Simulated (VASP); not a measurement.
# SrGaSnH (P1) in VASP: further runs

The runs below take SrGaSnH through single point, with PBE.

Everything below comes from runs of VASP 6.6.1. Logs are shortened: lines on timing, memory, paths and dates and some standing lists are left out, and cuts for length are marked.

## (1) Starting point

The typed cell holds 4 atoms: a = 4.580 Å, b = 4.325 Å, c = 4.922 Å, α = 88.25°, β = 88.90°, γ = 118.86°.

The cell was built by a generator and needn't be a form met in nature.

## (2) Single point, PBE

File INCAR:

```
SYSTEM = SrGaSnH
PREC = Accurate
ENCUT = 520
EDIFF = 1E-6
ISMEAR = -1
SIGMA = 0.1
LREAL = .FALSE.
LASPH = .TRUE.
NELM = 80
ALGO = Normal
ISIF = 2
LWAVE = .FALSE.
LCHARG = .TRUE.
GGA = PE
LELF = .TRUE.
LVHAR = .TRUE.
NBANDS = 27
```

File KPOINTS:

```
Automatic mesh
0
G
  4 4 3
  0 0 0
```

File POSCAR:

```
SrGaSnH
1.0
    4.5784140000      0.1192430000      0.0408630000
   -2.1859400000      3.7313880000      0.0656390000
    0.0473190000      0.1150890000      4.9200680000
Sr Sn H Ga
1 1 1 1
Direct
    0.9935132644      0.9463990605      0.0199185010
    0.3566933320      0.6498929092      0.4689693556
    0.7540373748      0.3236893096      0.9792501096
    0.6902528812      0.3177844604      0.6109450403
```

Potentials or basis: VASP PAW PBE potentials, release 64 (Sr_sv, Sn_d, H, Ga_d).

Started as:

```bash
$ cat potpaw_PBE.64/Sr_sv/POTCAR potpaw_PBE.64/Sn_d/POTCAR potpaw_PBE.64/H/POTCAR potpaw_PBE.64/Ga_d/POTCAR > POTCAR
$ mpirun -np 1 vasp_std > vasp.out
```

OUTCAR:

```text
SYSTEM = SrGaSnH
   PREC = Accurate
   ENCUT = 520
   EDIFF = 1E-6
   ISMEAR = -1
   LREAL = .FALSE.
   LASPH = .TRUE.
   NELM = 80
   ISIF = 2
   GGA = PE

 ion  position               nearest neighbor table
   1  0.994  0.946  0.020-   3 2.37   3 2.38   4 3.19   4 3.26   2 3.32   2 3.36   4 3.38   2 3.55
                             4 3.67   2 3.72   2 3.72   2 3.80   4 3.91
   2  0.357  0.650  0.469-   4 2.64   4 2.66   4 2.74   1 3.32   1 3.36   1 3.55   1 3.72   1 3.72
                             1 3.80
   3  0.754  0.324  0.979-   4 1.84   1 2.37   1 2.38
   4  0.690  0.318  0.611-   3 1.84   2 2.64   2 2.66   2 2.74   1 3.19   1 3.26   1 3.38   1 3.67
                             1 3.91

  LATTYP: Found a triclinic cell.
 ALAT       =     4.5346040196
 B/A-ratio  =     1.0100438372
 C/A-ratio  =     1.0853519602
 COS(alpha) =     0.0191385476
 COS(beta)  =     0.0484087557
 COS(gamma) =     0.5497212450

  Lattice vectors:

 A1 = (  -2.3924740000,  -3.8506310000,  -0.1065020000)
 A2 = (  -4.5784140000,  -0.1192430000,  -0.0408630000)
 A3 = (  -0.0473190000,  -0.1150890000,  -4.9200680000)

Analysis of symmetry for initial positions (statically):
=====================================================================
 Subroutine PRICEL returns:
 Original cell was already a primitive cell.

 Routine SETGRP: Setting up the symmetry group for a
 triclinic supercell.

 Subroutine GETGRP returns: Found  1 space group operations
 (whereof  1 operations were pure point group operations)
 out of a pool of  2 trial point group operations.

The static configuration has the point symmetry C_1 .

Analysis of symmetry for dynamics (positions and initial velocities):
=====================================================================
 Subroutine PRICEL returns:
 Original cell was already a primitive cell.

 Routine SETGRP: Setting up the symmetry group for a
 triclinic supercell.

 Subroutine GETGRP returns: Found  1 space group operations
 (whereof  1 operations were pure point group operations)
 out of a pool of  2 trial point group operations.

The dynamic configuration has the point symmetry C_1 .

 Subroutine INISYM returns: Found  1 space group operations
 (whereof  1 operations are pure point group operations),
 and found     1 'primitive' translations

----------------------------------------------------------------------------------------

                                     Primitive cell

  volume of cell :      85.2844

  direct lattice vectors                    reciprocal lattice vectors
     4.578414000  0.119243000  0.040863000     0.215175692  0.126143588 -0.005020182
    -2.185940000  3.731388000  0.065639000    -0.006824001  0.264106640 -0.006112286
     0.047319000  0.115089000  4.920068000    -0.001696075 -0.004571136  0.203372462

  length of vectors
     4.580148844  4.325031626  4.921641361     0.249475420  0.264265481  0.203430898

  position of ions in fractional coordinates (direct lattice)
     0.993513264  0.946399060  0.019918501
     0.356693332  0.649892909  0.468969356
     0.754037375  0.323689310  0.979250110
     0.690252881  0.317784460  0.610945040

  ion indices of the primitive-cell ions
   primitive index   ion index
                 1           1
                 2           2
                 3           3
                 4           4

----------------------------------------------------------------------------------------

 KPOINTS: Automatic mesh

Automatic generation of k-mesh.
 Grid dimensions read from file:
 generate k-points for:    4    4    3

 Generating k-lattice:

  Cartesian coordinates                     Fractional coordinates (reciprocal lattice)
     0.053793923  0.031535897 -0.001255046     0.250000000  0.000000000 -0.000000000
    -0.001706000  0.066026660 -0.001528072     0.000000000  0.250000000  0.000000000
    -0.000565358 -0.001523712  0.067790821     0.000000000  0.000000000  0.333333333

  Length of vectors
     0.062368855  0.066066370  0.067810299

  Shift w.r.t. Gamma in fractional coordinates (k-lattice)
     0.000000000  0.000000000  0.000000000

 Subroutine IBZKPT returns following result:
 ===========================================

 Found     26 irreducible k-points:

 Following reciprocal coordinates:
            Coordinates               Weight
  0.000000  0.000000  0.000000      1.000000
  0.250000 -0.000000  0.000000      2.000000
  0.500000 -0.000000  0.000000      1.000000
 -0.000000  0.250000 -0.000000      2.000000
  0.250000  0.250000  0.000000      2.000000
  0.500000  0.250000 -0.000000      2.000000
[... 16 lines left out ...]
  0.000000 -0.250000  0.333333      2.000000
  0.250000 -0.250000  0.333333      2.000000
 [... further k-points ...]
   k-points           NKPTS =     26   k-points in BZ     NKDIM =     26   number of bands    NBANDS=     27
   number of dos      NEDOS =    301   number of ions     NIONS =      4
   total plane-waves  NPLWV =  46080
   dimension x,y,z NGX =    36 NGY =   32 NGZ =   40
   dimension x,y,z NGXF=    72 NGYF=   64 NGZF=   80
   ions per type =               1   1   1   1
   NGX,Y,Z   is equivalent  to a cutoff of  13.07, 12.30, 13.51 a.u.
   NGXF,Y,Z  is equivalent  to a cutoff of  26.13, 24.60, 27.02 a.u.
 SYSTEM =  SrGaSnH
   PREC   = accura    normal or accurate (medium, high low for compatibility)
   ISTART =      0    job   : 0-new  1-cont  2-samecut
   ICHARG =      2    charge: 1-file 2-atom 10-const
   ISPIN  =      1    spin polarized calculation?
   LNONCOLLINEAR =      F non collinear calculations
   LSORBIT =      F    spin-orbit coupling
   LASPH  =      T    aspherical Exc in radial PAW
   ENCUT  =  520.0 eV  38.22 Ry    6.18 a.u.   8.52  8.04  9.15*2*pi/ulx,y,z
   NELM   =     80;   NELMIN=  2; NELMDL= -5     # of ELM steps
   EDIFF  = 0.1E-05   stopping-criterion for ELM
   LREAL  =      F    real-space projection
   EDIFFG = 0.1E-04   stopping-criterion for IOM
   NSW    =      0    number of steps for IOM
   IBRION =     -1    ionic relax: 0-MD 1-quasi-New 2-CG
   NFREE  =      0    steps in history (QN), initial steepest desc. (CG)
   ISIF   =      2    stress and relaxation
   ISYM   =      2    0-nonsym 1-usesym 2-fastsym
   POTIM  = 0.5000    time-step for ionic-motion
   TEBEG  =    0.0;   TEEND  =   0.0 temperature during run
   PSTRESS=    0.0 pullay stress
   NELECT =      38.0000    total number of electrons
   NUPDOWN=      -1.0000    fix difference up-down
   EMIN   =  10.00;   EMAX   =-10.00  energy-range for DOS
   EFERMI =   0.00;   METHOD = LEGACY
   ISMEAR =    -1;   SIGMA  =   0.10  broadening in eV -4-tet -1-fermi 0-gaus
   EFERMI_NEDOS =   21; number of points for ismear=-14 and -15
   IALGO  =     38    algorithm
   IMIX   =      4    mixing-type and parameters
     AMIX     =   0.40;   BMIX     =  1.00
     AMIX_MAG =   1.60;   BMIX_MAG =  1.00
  volume/ion in A,a.u.               =      21.32       143.88
  Fermi-wavevector in a.u.,A,eV,Ry     =   1.250392  2.362898 21.272438  1.563480
  Thomas-Fermi vector in A             =   2.384388
   LORBIT       =      0    0 simple, 1 ext, 2 COOP (PROOUT), +10 PAW based schemes
   GGA     = PE    functional components
   LHFCALC =     F    Hartree Fock is set to
   AEXX    =    0.0000 exact exchange contribution
   IVDW    =     0    specifies the selected vdW correction
   LEPSILON=     F    determine dielectric tensor
   LRPA    =     F    only Hartree local field effects (RPA)
 non-spin polarized calculation
  energy-cutoff  :      520.00
  volume of cell :       85.28
 maximum number of plane-waves:      2316
 NGX is ok and might be reduce to    36
   NGX = 17   NGY = 17   NGZ = 19

 number of electron      37.9999999 magnetization

 Free energy of the ion-electron system (eV)
  ---------------------------------------------------
  ext. energy  EPLUGINS =         0.00000000
  ---------------------------------------------------
  free energy    TOTEN  =       -13.28840377 eV

  energy without entropy =      -13.27699765  energy(sigma->0) =      -13.28270071

 E-fermi :   4.9698     XC(G=0):  -9.6864

 val. band max:        4.8725420933   @ k =  -0.0000   0.0000   0.3333
 cond. band min:       4.9983040443   @ k =  -0.0000   0.5000  -0.0000
 fundamental gap:      0.1257619509
 Fermi energy:         4.9698332790

 k-point     1 :       0.0000    0.0000    0.0000
  band No.  band energies     occupation
      1     -30.6351      2.00000
      2     -16.1739      2.00000
      3     -16.1642      2.00000
      4     -16.0997      2.00000
      5     -16.0939      2.00000
      6     -16.0868      2.00000
[... 19 lines left out ...]
     26       9.1851      0.00000
     27       9.5186      0.00000

 k-point     2 :       0.2500   -0.0000    0.0000
  band No.  band energies     occupation
      1     -30.6328      2.00000
      2     -16.1713      2.00000
      3     -16.1651      2.00000
      4     -16.1024      2.00000
      5     -16.0935      2.00000
      6     -16.0844      2.00000
[... 19 lines left out ...]
     26      10.5069      0.00000
     27      10.9287      0.00000

 k-point     3 :       0.5000   -0.0000    0.0000
  band No.  band energies     occupation
      1     -30.6304      2.00000
      2     -16.1700      2.00000
      3     -16.1647      2.00000
      4     -16.1053      2.00000
      5     -16.0931      2.00000
      6     -16.0818      2.00000
[... 19 lines left out ...]
     26      12.2953      0.00000
     27      12.4886      0.00000

 k-point     4 :      -0.0000    0.2500   -0.0000
  band No.  band energies     occupation
      1     -30.6311      2.00000
      2     -16.1749      2.00000
      3     -16.1594      2.00000
      4     -16.0992      2.00000
      5     -16.0961      2.00000
      6     -16.0843      2.00000
[... 19 lines left out ...]
     26      10.5545      0.00000
     27      11.1401      0.00000
[... 516 lines left out ...]
      4     -16.1020      2.00000
      5     -16.0969      2.00000
      6     -16.0790      2.00000
[... 19 lines left out ...]
     26      10.6300      0.00000
     27      11.6563      0.00000

 k-point    23 :       0.0000   -0.2500    0.3333
  band No.  band energies     occupation
      1     -30.6305      2.00000
      2     -16.1750      2.00000
      3     -16.1592      2.00000
      4     -16.1012      2.00000
      5     -16.0962      2.00000
      6     -16.0821      2.00000
[... 19 lines left out ...]
     26      10.8779      0.00000
     27      11.4445      0.00000

 k-point    24 :       0.2500   -0.2500    0.3333
  band No.  band energies     occupation
      1     -30.6307      2.00000
      2     -16.1759      2.00000
      3     -16.1579      2.00000
      4     -16.1016      2.00000
      5     -16.0956      2.00000
      6     -16.0824      2.00000
[... 19 lines left out ...]
     26      10.7020      0.00000
     27      10.9745      0.00000

 [... further k-points ...]

------------------------ aborting loop because EDIFF is reached ----------------------------------------

  FORCE on cell =-STRESS in cart. coord.  units (eV):
  Direction    XX          YY          ZZ          XY          YZ          ZX
  --------------------------------------------------------------------------------------
  -------------------------------------------------------------------------------------
  Total        0.9876744      2.1520928      0.7966032     -0.9656467     -0.5764485     -0.5004809
  in kB       18.5547383     40.4298395     14.9652188    -18.1409185    -10.8293280     -9.4021800
  external PRESSURE =      24.6499322 kB  Pullay stress =       0.0000000 kB

 VOLUME and BASIS-vectors are now :
 -----------------------------------------------------------------------------
  energy-cutoff  :      520.00
  volume of cell :       85.28
      direct lattice vectors                 reciprocal lattice vectors
     4.578414000  0.119243000  0.040863000     0.215175692  0.126143588 -0.005020182
    -2.185940000  3.731388000  0.065639000    -0.006824001  0.264106640 -0.006112286
     0.047319000  0.115089000  4.920068000    -0.001696075 -0.004571136  0.203372462

 POSITION                                       TOTAL-FORCE (eV/Angst)
 -----------------------------------------------------------------------------------
      2.48089      3.65214      0.20072         0.287062      0.358917     -0.026242
      0.23465      2.52151      2.36459        -0.075466     -0.094704     -0.032179
      2.79107      1.41043      4.87004        -0.464120     -0.145438     -0.385118
      2.49451      1.33840      3.05496         0.252523     -0.118775      0.443540
 -----------------------------------------------------------------------------------
    total drift:                               -0.000349      0.000098     -0.000591

  FREE ENERGIE OF THE ION-ELECTRON SYSTEM (eV)
  ---------------------------------------------------
  free  energy   TOTEN  =       -13.2884037703 eV

  energy  without entropy=      -13.2769976522  energy(sigma->0) =      -13.28270071
```

Run time: 45 s. Hardware: 1 thread of Intel Xeon Platinum 8559C (Emerald Rapids), shared host; peak memory 0.24 GiB.

What came out:

```yaml
Free_energy: -13.2884 eV
Pressure: 2.5 GPa
Largest_force: 0.620 eV/Å
Band_gap_on_the_k_mesh: 0.13 eV, indirect (least direct gap 0.68 eV)
```

Forces in eV/Å, atoms in the order of the input:
```
Sr   0.287  0.359 -0.026
Sn  -0.075 -0.095 -0.032
H   -0.464 -0.145 -0.385
Ga   0.253 -0.119  0.444
```

Levels at points of the mesh, in eV from the valence-band top:
```tsv
k point	band 16	band 17	band 18	band 19	band 20	band 21	band 22	band 23
(0.00, 0.00, 0.00)	-4.41	-1.75	-0.93	-0.43	0.49	2.86	3.02	3.44
(0.50, 0.00, 0.00)	-6.97	-3.02	-1.29	-1.14	0.92	1.58	3.06	3.35
(0.00, 0.50, 0.00)	-6.75	-3.04	-1.85	-0.60	0.13	1.57	2.69	2.83
(0.50, 0.50, 0.00)	-6.76	-3.09	-1.76	-0.83	0.41	1.73	2.57	3.10
```

Caveat: the k mesh is coarse (spacing up to 0.43 Å⁻¹), so the values aren't converged; spin-orbit coupling is left out, which moves the levels of the heavy elements; an odd mesh through Γ misses points on the zone boundary, where band edges often lie. As with any semilocal functional, this PBE gap is likely too small.

## (3) Single point, PBE

File INCAR:

```
SYSTEM = SrGaSnH
  PREC = Accurate
  ENCUT = 520
  EDIFF = 1E-6
  ISMEAR = -1
  SIGMA = 0.1
  LREAL = .FALSE.
  LASPH = .TRUE.
  NELM = 60
  ALGO = Normal
  ISIF = 2
  LWAVE = .FALSE.
  LCHARG = .TRUE.
  GGA = PE
  LELF = .TRUE.
  LVHAR = .TRUE.
  NBANDS = 27
```

File KPOINTS:

```
regular mesh
0
G
  4 4 3
  0 0 0
```

File POSCAR:

```
SrGaSnH
1.0
    4.5784140000      0.1192430000      0.0408630000
   -2.1859400000      3.7313880000      0.0656390000
    0.0473190000      0.1150890000      4.9200680000
Sr Sn H Ga
1 1 1 1
Direct
    0.9963253633      0.9481403495      0.0215542087
    0.3557684921      0.6476745418      0.4645542547
    0.7634249591      0.2947043777      1.0576209648
    0.6881579155      0.3197919277      0.6152736061
```

Potentials or basis: VASP PAW PBE potentials, release 64 (Sr_sv, Sn_d, H, Ga_d).

Started as:

```bash
$ cat potpaw_PBE.64/Sr_sv/POTCAR potpaw_PBE.64/Sn_d/POTCAR potpaw_PBE.64/H/POTCAR potpaw_PBE.64/Ga_d/POTCAR > POTCAR
$ mpirun -np 1 vasp_std > vasp.out
```

OUTCAR:

```text
SYSTEM = SrGaSnH
   PREC = Accurate
   ENCUT = 520
   EDIFF = 1E-6
   ISMEAR = -1
   LREAL = .FALSE.
   LASPH = .TRUE.
   NELM = 60
   ISIF = 2
   GGA = PE

 ion  position               nearest neighbor table
   1  0.996  0.948  0.022-   3 2.23   3 2.49   4 3.18   4 3.27   2 3.31   2 3.34   4 3.36   2 3.51
                             4 3.68   2 3.73   2 3.74   2 3.83   4 3.93
   2  0.356  0.648  0.465-   4 2.63   4 2.69   4 2.75   1 3.31   1 3.34   1 3.51   1 3.73   1 3.74
                             1 3.83
   3  0.763  0.295  0.058-   1 2.23   1 2.49
   4  0.688  0.320  0.615-   2 2.63   2 2.69   2 2.75   1 3.18   1 3.27   1 3.36   1 3.68   1 3.93

  LATTYP: Found a triclinic cell.
[... 926 lines left out ...]
  -------------------------------------------------------------------------------------
  Total        1.5346655      2.2165213      0.0596248     -1.2181908     -0.5330706     -0.5206626
  in kB       28.8306708     41.6402107      1.1201292    -22.8852850    -10.0144196     -9.7813183
  external PRESSURE =      23.8636702 kB  Pullay stress =       0.0000000 kB

 VOLUME and BASIS-vectors are now :
 -----------------------------------------------------------------------------
  energy-cutoff  :      520.00
  volume of cell :       85.28
      direct lattice vectors                 reciprocal lattice vectors
     4.578414000  0.119243000  0.040863000     0.215175692  0.126143588 -0.005020182
    -2.185940000  3.731388000  0.065639000    -0.006824001  0.264106640 -0.006112286
     0.047319000  0.115089000  4.920068000    -0.001696075 -0.004571136  0.203372462

 POSITION                                       TOTAL-FORCE (eV/Angst)
 -----------------------------------------------------------------------------------
      2.49003      3.65917      0.20900         0.579503      0.049038     -0.083809
      0.23506      2.51261      2.34269        -0.194221     -0.036785      0.353821
      2.85380      1.19732      0.33404        -0.826112      0.311743     -0.647666
      2.48074      1.34614      3.07630         0.440830     -0.323996      0.377653
 -----------------------------------------------------------------------------------
    total drift:                               -0.000472     -0.000189      0.000754

  FREE ENERGIE OF THE ION-ELECTRON SYSTEM (eV)
  ---------------------------------------------------
  free  energy   TOTEN  =       -12.9814937083 eV

  energy  without entropy=      -12.9662708969  energy(sigma->0) =      -12.97388230
```

stdout:

```text
POSCAR found type information on POSCAR SrSnH Ga
 POSCAR found :  4 types and       4 ions
 scaLAPACK will be used
 LDA part: xc-table for (Slater+PW92), standard interpolation
 POSCAR, INCAR and KPOINTS ok, starting setup
 FFT: planning ... GRIDC
 FFT: planning ... GRID_SOFT
 FFT: planning ... GRID
 WAVECAR not read
 entering main loop
```

It took 49 s on 1 thread of Intel Xeon Platinum 8559C (Emerald Rapids), shared host; peak memory 0.25 GiB.

Results:

```
Free energy            : -12.9815 eV
Pressure               : 2.4 GPa
Largest force          : 1.095 eV/Å
Band gap on the k mesh : 0.25 eV, indirect (least direct gap 0.83 eV)
```

Forces on the atoms (eV/Å):
```
Sr   0.580  0.049 -0.084
Sn  -0.194 -0.037  0.354
H   -0.826  0.312 -0.648
Ga   0.441 -0.324  0.378
```

Caveat: the k mesh is coarse (spacing up to 0.43 Å⁻¹), so the values aren't converged; spin-orbit coupling is left out, which moves the levels of the heavy elements; an odd mesh through Γ misses points on the zone boundary, where band edges often lie; forces of over 1 eV/Å show positions far from the minimum, so gaps and moduli don't describe the material at rest.
